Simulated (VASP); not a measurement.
Set up this calculation in VASP 6.6.1, as the native input.

```yaml
Task: single point
Functional: r2SCAN
Potentials_or_basis: VASP PAW PBE potentials, release 64 (Tl_d, Ca_sv, I)
Cutoff: 520 eV
k_mesh: 4 × 4 × 4
Occupations: gaussian, width 0.01 eV
Spin: no spin polarisation
Dipole_correction: no
Further_INCAR_settings: ALGO = Normal; EDIFF = 1e-07; NBANDS = 30
```

Crystal: CaTlI3.

```xyz
5
Lattice="6.1555 0.0000 0.0000 0.0000 6.0946 0.0000 0.0000 0.0000 6.0946" Properties=species:S:1:pos:R:3 pbc="T T T"
Tl    0.0000    0.0000    0.0000
Ca    3.0778    3.0473    3.0473
I     3.0778    3.0473    0.0000
I     3.0778    0.0000    3.0473
I     0.0000    3.0473    3.0473
```

This cell differs from its parent crystal: uniaxial x strain +1.0%.

The input as run:

POSCAR

```
CaTlI3
1.0
    6.1555328330      0.0000000000      0.0000000000
    0.0000000000      6.0945869633      0.0000000000
    0.0000000000      0.0000000000      6.0945869633
Tl Ca I
1 1 3
Direct
    0.0000000000      0.0000000000      0.0000000000
    0.5000000000      0.5000000000      0.5000000000
    0.5000000000      0.5000000000      0.0000000000
    0.5000000000      0.0000000000      0.5000000000
    0.0000000000      0.5000000000      0.5000000000
```

INCAR.step1

```
SYSTEM = CaTlI3
PREC = Accurate
ENCUT = 520
ISMEAR = 0
SIGMA = 0.01
LREAL = .False.
LASPH = .True.
NELM = 60
NBANDS = 30
GGA = PE
ALGO = Normal
EDIFF = 1E-4
LWAVE = .True.
LCHARG = .False.
```

INCAR.step2

```
SYSTEM = CaTlI3
PREC = Accurate
ENCUT = 520
EDIFF = 1E-7
ISMEAR = 0
SIGMA = 0.01
LREAL = .False.
LASPH = .True.
NELM = 60
ALGO = Normal
ISIF = 2
LWAVE = .False.
LCHARG = .True.
METAGGA = R2SCAN
LMIXTAU = .True.
LELF = .True.
LVHAR = .True.
NBANDS = 30
ISTART = 1
```

KPOINTS

```
Automatic mesh
0
Gamma
  4 4 4
  0 0 0
```

Potentials or basis: VASP PAW PBE potentials, release 64 (Tl_d, Ca_sv, I).

Launch:

```sh
$ cat potpaw_PBE.64/Tl_d/POTCAR potpaw_PBE.64/Ca_sv/POTCAR potpaw_PBE.64/I/POTCAR > POTCAR
$ cp INCAR.step1 INCAR
$ mpirun -np 1 vasp_std > vasp.out
$ cp INCAR.step2 INCAR
$ mpirun -np 1 vasp_std > vasp.out
```

Results of the run:

```
Pressure               : -0.1 GPa
Band gap on the k mesh : 2.91 eV, indirect (least direct gap 3.23 eV)
```

Caveat: the cell differs from its parent crystal (uniaxial x strain +1.0%); the PAW data sets were made with another functional, which shifts forces and pressure a little; spin-orbit coupling is left out, which moves the levels of the heavy elements.

Run time: 3.9 min on 1 thread of Intel(R) Xeon(R) 6975P-C (Granite Rapids) (shared host), peak memory 0.44 GiB.
